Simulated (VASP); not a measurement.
All values below come from LDA (Ceperley-Alder, Perdew-Zunger), VASP's LDA PAW potentials (set 64) (plane waves; VASP).

VASP ran on this input.

**INCAR**
```
ALGO = Normal
EDIFF = 1E-6
EDIFFG = -0.005
ENCUT = 620
IBRION = 2
ISIF = 4
ISMEAR = 0
LASPH = T
LCHARG = F
LMAXMIX = 4
LREAL = F
LWAVE = F
NELM = 100
NSW = 40
PREC = Accurate
SIGMA = 0.05
SYSTEM = TiO2
```

POSCAR:
```
TiO2
1
    4.6428649683     0.0000000000     0.0000000000
    0.0000000000     4.6428649683     0.0000000000
    0.0000000000     0.0000000000     2.9809997984
Ti O
2 4
Direct
  0.0000000000   0.0000000000   0.0000000000
  0.5000000000   0.5000000000   0.5000000000
  0.3039997961   0.3039997961   0.0000000000
  0.8039997961   0.1960002039   0.5000000000
  0.1960002039   0.8039997961   0.5000000000
  0.6960002039   0.6960002039   0.0000000000
```

### KPOINTS
```
Automatic mesh
0
Gamma
6 6 8
0 0 0
```

POTCAR, in this order: Ti_sv O (LDA.64 set). Program: vasp_std.

The run wrote:

OUTCAR:
```
 ion  position               nearest neighbor table
   1  0.000  0.000  0.000-   4 1.97   5 1.97   4 1.97   5 1.97   3 2.00   6 2.00
   2  0.500  0.500  0.500-   3 1.97   6 1.97   3 1.97   6 1.97   5 2.00   4 2.00
   3  0.304  0.304  0.000-   2 1.97   2 1.97   1 2.00
   4  0.804  0.196  0.500-   1 1.97   1 1.97   2 2.00
   5  0.196  0.804  0.500-   1 1.97   1 1.97   2 2.00
   6  0.696  0.696  0.000-   2 1.97   2 1.97   1 2.00
  LATTYP: Found a simple tetragonal cell.
 ALAT       =     4.6428649683
 C/A-ratio  =     0.6420604129
 Subroutine PRICEL returns:
 Original cell was already a primitive cell.
 Subroutine GETGRP returns: Found 16 space group operations
The static configuration has the point symmetry D_2h.
 The point group associated with its full space group is D_4h.
The dynamic configuration has the point symmetry D_2h.
 Subroutine INISYM returns: Found 16 space group operations
 Subroutine IBZKPT returns following result:
 Found     50 irreducible k-points:

 Following reciprocal coordinates:
            Coordinates               Weight
  0.000000  0.000000  0.000000      1.000000
  0.166667  0.000000  0.000000      4.000000
  0.333333  0.000000  0.000000      4.000000
  0.500000  0.000000  0.000000      2.000000
  0.166667  0.166667  0.000000      4.000000
  0.333333  0.166667  0.000000      8.000000
  0.500000  0.166667  0.000000      4.000000
  0.333333  0.333333  0.000000      4.000000
  0.500000  0.333333  0.000000      4.000000
  0.500000  0.500000  0.000000      1.000000
  0.000000  0.000000  0.125000      2.000000
  0.166667  0.000000  0.125000      8.000000
  0.333333  0.000000  0.125000      8.000000
  0.500000  0.000000  0.125000      4.000000
  0.166667  0.166667  0.125000      8.000000
  0.333333  0.166667  0.125000     16.000000
  0.500000  0.166667  0.125000      8.000000
  0.333333  0.333333  0.125000      8.000000
  0.500000  0.333333  0.125000      8.000000
  0.500000  0.500000  0.125000      2.000000
  0.000000  0.000000  0.250000      2.000000
  0.166667  0.000000  0.250000      8.000000
  0.333333  0.000000  0.250000      8.000000
  0.500000  0.000000  0.250000      4.000000
  0.166667  0.166667  0.250000      8.000000
  0.333333  0.166667  0.250000     16.000000
  0.500000  0.166667  0.250000      8.000000
  0.333333  0.333333  0.250000      8.000000
  0.500000  0.333333  0.250000      8.000000
  0.500000  0.500000  0.250000      2.000000
  0.000000  0.000000  0.375000      2.000000
  0.166667  0.000000  0.375000      8.000000
  0.333333  0.000000  0.375000      8.000000
  0.500000  0.000000  0.375000      4.000000
  0.166667  0.166667  0.375000      8.000000
  0.333333  0.166667  0.375000     16.000000
  0.500000  0.166667  0.375000      8.000000
  0.333333  0.333333  0.375000      8.000000
  0.500000  0.333333  0.375000      8.000000
  0.500000  0.500000  0.375000      2.000000
   k-points           NKPTS =     50   k-points in BZ     NKDIM =     50   number of bands    NBANDS=     28
   number of dos      NEDOS =    301   number of ions     NIONS =      6
   total plane-waves  NPLWV =  38400
   dimension x,y,z NGX =    40 NGY =   40 NGZ =   24
   dimension x,y,z NGXF=    80 NGYF=   80 NGZF=   48
   ions per type =               2   4
   PREC   = accura    normal or accurate (medium, high low for compatibility)
   ISTART =      0    job   : 0-new  1-cont  2-samecut
   ICHARG =      2    charge: 1-file 2-atom 10-const
   ISPIN  =      1    spin polarized calculation?
   LNONCOLLINEAR =      F non collinear calculations
   LSORBIT =      F    spin-orbit coupling
   INIWAV =      1    electr: 0-lowe 1-rand  2-diag
...
```

### OSZICAR
```
       N       E                     dE             d eps       ncg     rms          rms(c)
DAV:   1     0.713778075272E+03    0.71378E+03   -0.27702E+04  2800   0.226E+03
DAV:   2     0.614797750333E+02   -0.65230E+03   -0.63169E+03  2872   0.622E+02
DAV:   3    -0.697107526874E+02   -0.13119E+03   -0.12634E+03  4404   0.227E+02
DAV:   4    -0.757016611244E+02   -0.59909E+01   -0.59830E+01  3812   0.531E+01
DAV:   5    -0.759323876364E+02   -0.23073E+00   -0.23066E+00  4036   0.875E+00    0.308E+01
DAV:   6    -0.596314638034E+02    0.16301E+02   -0.12210E+02  3428   0.102E+02    0.127E+01
DAV:   7    -0.589432081787E+02    0.68826E+00   -0.20721E+01  3540   0.356E+01    0.761E+00
DAV:   8    -0.589073514529E+02    0.35857E-01   -0.59152E+00  3568   0.215E+01    0.491E+00
DAV:   9    -0.586337935738E+02    0.27356E+00   -0.26004E+00  3644   0.137E+01    0.128E+00
DAV:  10    -0.586356415887E+02   -0.18480E-02   -0.12860E-01  3532   0.282E+00    0.235E-01
DAV:  11    -0.586355815210E+02    0.60068E-04   -0.67453E-03  3568   0.557E-01    0.966E-02
DAV:  12    -0.586355252811E+02    0.56240E-04   -0.70127E-04  3892   0.162E-01    0.700E-02
DAV:  13    -0.586354746561E+02    0.50625E-04   -0.29734E-04  3904   0.138E-01    0.101E-02
DAV:  14    -0.586354744517E+02    0.20446E-06   -0.98673E-06  3484   0.253E-02
   1 F= -.58635474E+02 E0= -.58635474E+02  d E =-.586355E+02
       N       E                     dE             d eps       ncg     rms          rms(c)
DAV:   1    -0.586716387337E+02   -0.36164E-01   -0.55063E+00  2812   0.196E+01    0.121E+00
DAV:   2    -0.586618176362E+02    0.98211E-02   -0.18544E-01  3100   0.359E+00    0.769E-01
DAV:   3    -0.586520496390E+02    0.97680E-02   -0.29979E-02  3604   0.147E+00    0.344E-01
DAV:   4    -0.586498346332E+02    0.22150E-02   -0.10436E-02  3520   0.898E-01    0.669E-02
DAV:   5    -0.586498269368E+02    0.76964E-05   -0.96391E-04  3136   0.284E-01    0.363E-02
DAV:   6    -0.586498106543E+02    0.16283E-04   -0.91846E-05  4144   0.746E-02    0.143E-02
DAV:   7    -0.586498085092E+02    0.21451E-05   -0.23256E-05  3164   0.384E-02    0.497E-03
DAV:   8    -0.586498083458E+02    0.16343E-06   -0.27910E-06  2540   0.141E-02
   2 F= -.58649808E+02 E0= -.58649808E+02  d E =-.143339E-01
       N       E                     dE             d eps       ncg     rms          rms(c)
DAV:   1    -0.586519467631E+02   -0.21383E-02   -0.37130E-01  2808   0.509E+00    0.315E-01
DAV:   2    -0.586512488086E+02    0.69795E-03   -0.12231E-02  3088   0.935E-01    0.200E-01
DAV:   3    -0.586505748887E+02    0.67392E-03   -0.18669E-03  3544   0.373E-01    0.816E-02
DAV:   4    -0.586504579272E+02    0.11696E-03   -0.64326E-04  3568   0.220E-01    0.191E-02
DAV:   5    -0.586504556868E+02    0.22404E-05   -0.62480E-05  3196   0.740E-02    0.934E-03
DAV:   6    -0.586504546237E+02    0.10632E-05   -0.56744E-06  3012   0.186E-02    0.334E-03
DAV:   7    -0.586504544992E+02    0.12443E-06   -0.10777E-06  1752   0.106E-02
   3 F= -.58650454E+02 E0= -.58650454E+02  d E =-.149800E-01
```

### OUTCAR
```
------------------------ aborting loop because EDIFF is reached ----------------------------------------
  FORCE on cell =-STRESS in cart. coord.  units (eV):
  Direction    XX          YY          ZZ          XY          YZ          ZX
  --------------------------------------------------------------------------------------
  Total       -4.9442679     -4.9442679     -4.9730942      0.0000000      0.0000000      0.0000000
  in kB     -123.2759974   -123.2759974   -123.9947264      0.0000000      0.0000000      0.0000000
  external PRESSURE =    -123.5155738 kB  Pullay stress =       0.0000000 kB
  volume of cell :       64.26
      direct lattice vectors                 reciprocal lattice vectors
     4.665358009 -0.000000000  0.000000000     0.214345823  0.000000000  0.000000000
     0.000000000  4.665358009  0.000000000     0.000000000  0.214345823  0.000000000
     0.000000000  0.000000000  2.952324566     0.000000000  0.000000000  0.338716146
 POSITION                                       TOTAL-FORCE (eV/Angst)
 -----------------------------------------------------------------------------------
      0.00000      0.00000      0.00000         0.000000      0.000000      0.000000
      2.33268      2.33268      1.47616         0.000000      0.000000      0.000000
      1.42923      1.42923      0.00000        -0.003311     -0.003311      0.000000
      3.76191      0.90345      1.47616        -0.003311      0.003311      0.000000
      0.90345      3.76191      1.47616         0.003311     -0.003311      0.000000
      3.23613      3.23613      0.00000         0.003311      0.003311      0.000000
 -----------------------------------------------------------------------------------
    total drift:                               -0.000000     -0.000000      0.000000
  FREE ENERGIE OF THE ION-ELECTRON SYSTEM (eV)
  ---------------------------------------------------
  free  energy   TOTEN  =       -58.6504544992 eV

  energy  without entropy=      -58.6504544992  energy(sigma->0) =      -58.65045450

 reached required accuracy - stopping structural energy minimisation
```
(Selected blocks of OUTCAR.)

### CONTCAR
```
TiO2
   1.00000000000000
     4.6653580089111317   -0.0000000000000000    0.0000000000000000
     0.0000000000000000    4.6653580089111317    0.0000000000000000
     0.0000000000000000    0.0000000000000000    2.9523245664206224
  Ti              O
     2     4
Direct
     0.0000000000000000    0.0000000000000000    0.0000000000000000
     0.5000000000000000    0.5000000000000000    0.5000000000000000
     0.3063500607602669    0.3063500607602669    0.0000000000000000
     0.8063500607602669    0.1936499392397330    0.5000000000000000
     0.1936499392397330    0.8063500607602669    0.5000000000000000
     0.6936499392397331    0.6936499392397331    0.0000000000000000
```

File OUTCAR:
```
 val. band max:        4.1550872346   @ k =   0.0000   0.0000   0.0000

 cond. band min:       5.9679881213   @ k =   0.0000   0.0000   0.0000


 Fermi energy:         4.4957538595

 k-point     1 :       0.0000    0.0000    0.0000
  band No.  band energies     occupation
      1     -52.0067      2.00000
      2     -51.9914      2.00000
      3     -28.6922      2.00000
      4     -28.6922      2.00000
      5     -28.5383      2.00000
      6     -28.5383      2.00000
      7     -28.5011      2.00000
      8     -28.4717      2.00000
      9     -13.5635      2.00000
     10     -12.4045      2.00000
     11     -11.6919      2.00000
     12     -11.6919      2.00000
     13      -1.4914      2.00000
     14      -1.0355      2.00000
     15      -0.6100      2.00000
     16       0.4828      2.00000
     17       0.4828      2.00000
     18       1.6413      2.00000
     19       1.6413      2.00000
     20       2.3627      2.00000
     21       3.5571      2.00000
     22       3.7604      2.00000
     23       3.7604      2.00000
     24       4.1551      2.00000
     25       5.9680      0.00000
     26       6.2525      0.00000
     27       6.5806      0.00000
     28       6.6257      0.00000

 k-point     2 :       0.1667    0.0000    0.0000
  band No.  band energies     occupation
      1     -52.0057      2.00000
      2     -51.9924      2.00000
      3     -28.6847      2.00000
      4     -28.6840      2.00000
      5     -28.5474      2.00000
      6     -28.5467      2.00000
      7     -28.4991      2.00000
      8     -28.4737      2.00000
      9     -13.4711      2.00000
     10     -12.4219      2.00000
     11     -11.7736      2.00000
     12     -11.7236      2.00000
     13      -1.3254      2.00000
     14      -0.9415      2.00000
     15      -0.4360      2.00000
     16       0.4921      2.00000
     17       0.4984      2.00000
     18       1.4940      2.00000
     19       1.6097      2.00000
     20       2.3795      2.00000
...
```

The compound is TiO2 in the rutile structure. This cell is one point of a volume scan, at 1.06 of the reference volume. Symmetry was kept, so distortions that lower it aren't found.
